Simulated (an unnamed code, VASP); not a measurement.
## Ti2CF2 in two plane-wave programs

Wanted: the spread between two codes on one cell, functional and k mesh. The cell is taken from a series of runs on this material, whose earlier steps may have relaxed, scaled, displaced or heated it; both programs get it as it stands.

Method: plane waves, with VASP 6.6.1 beside it; PBEsol, in the unnamed code.

## (1) Set-up

The cell holds 5 atoms: 1 C, 2 Ti and 2 F. Its edges and angles: a = 3.017 Å, b = 3.017 Å, c = 33.200 Å, α = 90.0°, β = 90.0°, γ = 120.0°. Vacuum lies along c.

## (2) VASP: zone-centre phonons, PBEsol

Second derivatives magnify differences that forces hide, and they need a tight electronic threshold.

Lines of VASP's logs that name or quote its potential files are left out.

The input, INCAR:

```
SYSTEM = Ti2CF2
PREC = Accurate
ENCUT = 600
EDIFF = 1E-08
NELM = 120
ISMEAR = 1
SIGMA = 0.15
LREAL = .FALSE.
ALGO = Normal
GGA = PS
NBANDS = 27
LASPH = .TRUE.
LORBIT = 11
LWAVE = .FALSE.
LCHARG = .FALSE.
ISIF = 2
IBRION = 8
GGA_COMPAT = .FALSE.
NELMDL = -8
KPAR = 2
```

The input, POSCAR:

```
Ti2CF2
1.0
    3.0169421057      0.0000000000      0.0000000000
   -1.5084710529      2.6127485053      0.0000000000
    0.0000000000      0.0000000000     33.2000000000
C Ti F
1 2 2
Direct
    0.0000000000      0.0000000000      0.3012048193
    0.3333333333      0.6666666667      0.3353032355
    0.6666666667      0.3333333333      0.2671064030
    0.6666666667      0.3333333333      0.3725686322
    0.3333333333      0.6666666667      0.2298410064
```

The input, KPOINTS:

```
Automatic mesh
0
Gamma
18 18 1
0 0 0
```

The projector-augmented-wave data sets are C, Ti_sv and F (PBE family, release 64).

Started as:

```bash
$ mpirun -np 2 vasp_std
```

Numbers of over 12 decimals in the logs are rounded to 6 here.

The log of the run:

```text
[banner, memory and clock lines left out]
running    2 mpi-ranks, on    1 nodes
 distrk:  each k-point on    1 cores,    2 groups
 distr:  one band on    1 cores,    1 groups

 POSCAR found type information on POSCAR C TiF
 POSCAR found :  3 types and       5 ions
|                                                                             |
|               ----> ADVICE to this user running VASP <----                  |
|                                                                             |
|     You enforced a specific xc type in the INCAR file but a different       |
|     [... a line on the potential file left out ...]
|     I HOPE YOU KNOW WHAT YOU ARE DOING!                                     |
|                                                                             |

 LDA part: xc-table for (Slater+PW92), standard interpolation
 POSCAR, INCAR and KPOINTS ok, starting setup
 FFT: planning ... GRIDC
 FFT: planning ... GRID_SOFT
 FFT: planning ... GRID
 WAVECAR not read
 entering main loop
       N       E                     dE             d eps       ncg     rms          rms(c)
DAV:   1     0.521561830668E+03    0.52156E+03   -0.22386E+04  2358   0.149E+03
DAV:   2     0.314580155429E+02   -0.49010E+03   -0.48076E+03  2438   0.421E+02
DAV:   3    -0.447563803280E+02   -0.76214E+02   -0.75624E+02  2852   0.165E+02
DAV:   4    -0.513327493525E+02   -0.65764E+01   -0.65646E+01  3192   0.452E+01
DAV:   5    -0.517923522175E+02   -0.45960E+00   -0.45948E+00  2908   0.889E+00
DAV:   6    -0.518047355936E+02   -0.12383E-01   -0.12383E-01  3120   0.182E+00
DAV:   7    -0.518053130886E+02   -0.57750E-03   -0.57749E-03  2884   0.268E-01
DAV:   8    -0.518053202012E+02   -0.71126E-05   -0.71128E-05  3184   0.407E-02    0.253E+01
DAV:   9    -0.417457185652E+02    0.10060E+02   -0.75354E+01  2569   0.691E+01    0.735E+00
DAV:  10    -0.415711938416E+02    0.17452E+00   -0.49272E+00  2615   0.192E+01    0.460E+00
DAV:  11    -0.415131951933E+02    0.57999E-01   -0.42729E-01  2741   0.445E+00    0.741E-01
DAV:  12    -0.415078350545E+02    0.53601E-02   -0.53635E-02  2970   0.165E+00    0.520E-01
DAV:  13    -0.415028281746E+02    0.50069E-02   -0.12128E-02  2370   0.101E+00    0.133E-01
DAV:  14    -0.415016799779E+02    0.11482E-02   -0.14700E-03  2598   0.272E-01    0.732E-02
[...]
DAV:  24    -0.415029086441E+02   -0.22742E-05   -0.78290E-08  2345   0.181E-03    0.321E-04
DAV:  25    -0.415029114251E+02   -0.27810E-05   -0.49716E-08  1952   0.113E-03    0.157E-04
DAV:  26    -0.415029118804E+02   -0.45534E-06   -0.64379E-09  1689   0.488E-04    0.432E-05
DAV:  27    -0.415029120851E+02   -0.20466E-06   -0.87654E-10  1328   0.205E-04    0.232E-05
DAV:  28    -0.415029121457E+02   -0.60631E-07   -0.20259E-10  1346   0.121E-04    0.126E-05
DAV:  29    -0.415029121775E+02   -0.31785E-07    0.18817E-10  1075   0.789E-05    0.140E-05
DAV:  30    -0.415029121904E+02   -0.12835E-07    0.25639E-10  1026   0.738E-05    0.106E-05
DAV:  31    -0.415029121969E+02   -0.64983E-08    0.29693E-10  1026   0.370E-05
   1 F= -.41502912E+02 E0= -.41502943E+02  d E =0.922228E-04
 Linear response reoptimize wavefunctions to high precision
DAV:   1    -0.415029122026E+02   -0.57407E-08    0.29484E-10  1159   0.300E-05
DAV:   2    -0.415029122026E+02    0.14552E-10    0.31120E-10  1023   0.136E-05
 Linear response DOF=           6
 Linear response progress:
  Degree of freedom:   1/  6
       N       E                     dE             d eps       ncg     rms          rms(c)
RMM:   1    -0.126882129931E+00   -0.12688E+00   -0.19219E-02 10085   0.182E+00
RMM:   2    -0.118256873295E+00    0.86253E-02   -0.12964E-02  9407   0.552E-01    0.190E-01
RMM:   3    -0.118952218547E+00   -0.69535E-03   -0.40972E-03 11015   0.228E-01    0.989E-02
RMM:   4    -0.120023132144E+00   -0.10709E-02   -0.17252E-03 11032   0.152E-01    0.196E-02
RMM:   5    -0.119997147566E+00    0.25985E-04   -0.40992E-04 12219   0.625E-02    0.845E-03
RMM:   6    -0.120074769733E+00   -0.77622E-04   -0.11056E-04 12232   0.306E-02    0.392E-03
[...]
RMM:  12    -0.646920473939E+00   -0.11336E-04   -0.71226E-06 22752   0.452E-03    0.125E-04
RMM:  13    -0.646920100861E+00    0.37308E-06   -0.47532E-06 23569   0.296E-03    0.120E-04
RMM:  14    -0.646921294787E+00   -0.11939E-05   -0.27069E-06 22881   0.188E-03    0.112E-04
RMM:  15    -0.646917657334E+00    0.36375E-05   -0.41388E-06 22769   0.132E-03    0.339E-04
RMM:  16    -0.646919327160E+00   -0.16698E-05   -0.43541E-06 21284   0.973E-04    0.935E-05
RMM:  17    -0.646919256332E+00    0.70828E-07   -0.35578E-06 23757   0.641E-04    0.972E-05
RMM:  18    -0.646920256190E+00   -0.99986E-06   -0.33624E-06 22086   0.433E-04    0.554E-05
RMM:  19    -0.646920941771E+00   -0.68558E-06   -0.23765E-06 22666   0.317E-04    0.236E-05
RMM:  20    -0.646921035119E+00   -0.93348E-07   -0.22291E-06 23481   0.227E-04    0.147E-05
RMM:  21    -0.646920981842E+00    0.53277E-07   -0.15501E-06 23098   0.164E-04    0.178E-05
RMM:  22    -0.646921150185E+00   -0.16834E-06   -0.13300E-06 21673   0.130E-04    0.852E-06
RMM:  23    -0.646921339904E+00   -0.18972E-06   -0.95737E-07 23075   0.101E-04    0.611E-06
RMM:  24    -0.646921341575E+00   -0.16714E-08   -0.83138E-07 23460   0.783E-05    0.810E-06
[...]
RMM:   6    -0.909889922837E+00   -0.62041E-03    0.95290E-05  4706   0.137E-01    0.268E-02
RMM:   7    -0.910387042516E+00   -0.49712E-03    0.23040E-04  4883   0.768E-02    0.119E-02
RMM:   8    -0.910751997154E+00   -0.36495E-03    0.34294E-04  4913   0.447E-02    0.291E-03
RMM:   9    -0.910755089266E+00   -0.30921E-05    0.13253E-04  5061   0.249E-02    0.205E-03
RMM:  10    -0.910747898026E+00    0.71912E-05    0.10333E-04  4779   0.165E-02    0.165E-03
RMM:  11    -0.910701900770E+00    0.45997E-04    0.52362E-05  4684   0.124E-02    0.877E-04
RMM:  12    -0.910668513594E+00    0.33387E-04    0.78629E-05  4939   0.804E-03    0.629E-04
RMM:  13    -0.910650430517E+00    0.18083E-04    0.18297E-05  4769   0.612E-03    0.369E-04
RMM:  14    -0.910645036298E+00    0.53942E-05    0.11718E-05  4934   0.430E-03    0.235E-04
[...]
RMM:  18    -0.910634733596E+00    0.82550E-06    0.12508E-08  5107   0.152E-03    0.415E-05
RMM:  19    -0.910635092787E+00   -0.35919E-06   -0.12290E-06  4822   0.124E-03    0.307E-05
RMM:  20    -0.910635272156E+00   -0.17937E-06    0.11787E-06  5147   0.101E-03    0.391E-05
RMM:  21    -0.910635009594E+00    0.26256E-06    0.26861E-07  4788   0.851E-04    0.863E-05
RMM:  22    -0.910635966673E+00   -0.95708E-06   -0.40123E-07  4396   0.812E-04    0.433E-05
RMM:  23    -0.910636218954E+00   -0.25228E-06   -0.37212E-07  4907   0.642E-04    0.433E-05
RMM:  24    -0.910636488129E+00   -0.26918E-06   -0.33848E-07  4768   0.547E-04    0.422E-05
RMM:  25    -0.910636630854E+00   -0.14272E-06   -0.15439E-08  4777   0.476E-04    0.432E-05
 first order change of Fermi-energy   0.49429E+01
 force on displaced ion       2 direction 3 :  -0.000   0.000 -26.934
 Linear response progress:
  Degree of freedom:   5/  6
       N       E                     dE             d eps       ncg     rms          rms(c)
RMM:   1    -0.534029139474E+00   -0.53403E+00    0.46549E-01 18795   0.351E+00
RMM:   2    -0.517301767865E+00    0.16727E-01   -0.18184E-02 15516   0.776E-01    0.104E-01
RMM:   3    -0.519087368842E+00   -0.17856E-02   -0.27937E-03 19856   0.222E-01    0.612E-02
RMM:   4    -0.520326862262E+00   -0.12395E-02   -0.92112E-04 20538   0.105E-01    0.224E-02
RMM:   5    -0.520766836539E+00   -0.43997E-03   -0.22397E-04 20813   0.526E-02    0.967E-03
RMM:   6    -0.520761780335E+00    0.50562E-05   -0.61861E-05 20286   0.287E-02    0.540E-03
RMM:   7    -0.520720469865E+00    0.41310E-04   -0.14872E-05 21501   0.159E-02    0.133E-03
RMM:   8    -0.520724329423E+00   -0.38596E-05   -0.10215E-05 22492   0.884E-03    0.681E-04
RMM:   9    -0.520725532973E+00   -0.12036E-05   -0.30337E-06 22802   0.486E-03    0.376E-04
RMM:  10    -0.520727921555E+00   -0.23886E-05   -0.22824E-06 22463   0.303E-03    0.256E-04
RMM:  11    -0.520727732977E+00    0.18858E-06   -0.72455E-07 22625   0.192E-03    0.111E-04
RMM:  12    -0.520727491132E+00    0.24184E-06   -0.81322E-07 22935   0.123E-03    0.684E-05
RMM:  13    -0.520727673259E+00   -0.18213E-06   -0.45587E-07 22753   0.782E-04    0.535E-05
RMM:  14    -0.520727742414E+00   -0.69155E-07   -0.55287E-07 23121   0.522E-04    0.301E-05
[...]
RMM:  20    -0.520727873832E+00   -0.12349E-07   -0.22683E-07 22858   0.816E-05    0.214E-05
RMM:  21    -0.520727881228E+00   -0.73961E-08   -0.18549E-07 21216   0.707E-05    0.158E-05
RMM:  22    -0.520727892502E+00   -0.11274E-07   -0.17170E-07 21747   0.598E-05    0.120E-05
RMM:  23    -0.520727893743E+00   -0.12410E-08   -0.15280E-07 23153   0.492E-05    0.137E-05
RMM:  24    -0.520727899923E+00   -0.61794E-08   -0.13991E-07 20669   0.427E-05    0.195E-05
RMM:  25    -0.520727897272E+00    0.26504E-08   -0.11752E-07 20166   0.457E-05    0.121E-05
RMM:  26    -0.520727894252E+00    0.30203E-08   -0.10729E-07 21320   0.349E-05    0.126E-05
RMM:  27    -0.520727892762E+00    0.14902E-08   -0.93090E-08 19639   0.329E-05    0.113E-05
 first order change of Fermi-energy   0.82909E-04
 force on displaced ion       4 direction 1 :  -4.048  -0.001   0.006
 Linear response progress:
  Degree of freedom:   6/  6
       N       E                     dE             d eps       ncg     rms          rms(c)
RMM:   1    -0.591139777394E+00   -0.59114E+00    0.45173E-01  4273   0.355E+00
RMM:   2    -0.572084960120E+00    0.19055E-01   -0.17359E-02  3545   0.778E-01    0.168E-01
RMM:   3    -0.573238188350E+00   -0.11532E-02   -0.23366E-03  3901   0.258E-01    0.113E-01
RMM:   4    -0.574049754074E+00   -0.81157E-03   -0.17112E-03  3888   0.232E-01    0.151E-01
RMM:   5    -0.574070419235E+00   -0.20665E-04   -0.56521E-04  3767   0.139E-01    0.184E-02
RMM:   6    -0.574033140465E+00    0.37279E-04   -0.23777E-04  4537   0.553E-02    0.104E-02
RMM:   7    -0.573913423128E+00    0.11972E-03   -0.52634E-05  4610   0.273E-02    0.571E-03
RMM:   8    -0.573839221294E+00    0.74202E-04   -0.47671E-05  4481   0.173E-02    0.366E-03
RMM:   9    -0.573763951961E+00    0.75269E-04   -0.18691E-05  4700   0.108E-02    0.167E-03
RMM:  10    -0.573739029032E+00    0.24923E-04   -0.15742E-05  4519   0.694E-03    0.978E-04
RMM:  11    -0.573722886982E+00    0.16142E-04   -0.36292E-07  4761   0.435E-03    0.644E-04
RMM:  12    -0.573697863314E+00    0.25024E-04   -0.12567E-05  4535   0.390E-03    0.346E-04
RMM:  13    -0.573693275967E+00    0.45873E-05   -0.12576E-05  4888   0.199E-03    0.242E-04
RMM:  14    -0.573685871973E+00    0.74040E-05   -0.39175E-06  4578   0.165E-03    0.152E-04
RMM:  15    -0.573685311687E+00    0.56029E-06   -0.19220E-06  4796   0.990E-04    0.813E-05
RMM:  16    -0.573684917772E+00    0.39391E-06   -0.91796E-07  4700   0.657E-04    0.378E-05
RMM:  17    -0.573684465899E+00    0.45187E-06    0.17660E-06  5036   0.389E-04    0.268E-05
RMM:  18    -0.573684126339E+00    0.33956E-06   -0.70313E-07  4592   0.278E-04    0.161E-05
RMM:  19    -0.573684033321E+00    0.93018E-07   -0.50662E-07  4799   0.189E-04    0.809E-06
RMM:  20    -0.573684067958E+00   -0.34637E-07   -0.19500E-07  4586   0.140E-04    0.684E-06
RMM:  21    -0.573684066154E+00    0.18045E-08   -0.58978E-07  4950   0.919E-05    0.417E-06
RMM:  22    -0.573684056001E+00    0.10152E-07   -0.74471E-08  4785   0.608E-05    0.291E-06
RMM:  23    -0.573684062169E+00   -0.61677E-08   -0.34232E-07  4646   0.453E-05    0.160E-06
RMM:  24    -0.573684059761E+00    0.24081E-08    0.52390E-09  5041   0.308E-05    0.797E-07
 first order change of Fermi-energy  -0.33014E+01
 force on displaced ion       4 direction 3 :   0.000  -0.000 -12.030
 Linear response finished
```

Hardware: 2 MPI ranks of Intel Xeon 6975P-C (Granite Rapids), shared host.

[end of part 1 of 2]

[Lines on the potential files, build, host, timing and source positions are cut from VASP's logs without a mark.]

[Logs are printed without paths, hosts, clocks, repeated set-up lines and the standing remarks that a program may print on its own settings, such as how far it seeks lower states.]

[Hosts, paths, dates, database ids (printed as entryN), source tags and the programs' standing remarks are cut or masked in the printed files.]

[VASP runs that did not converge can be left out without a line of their own.]
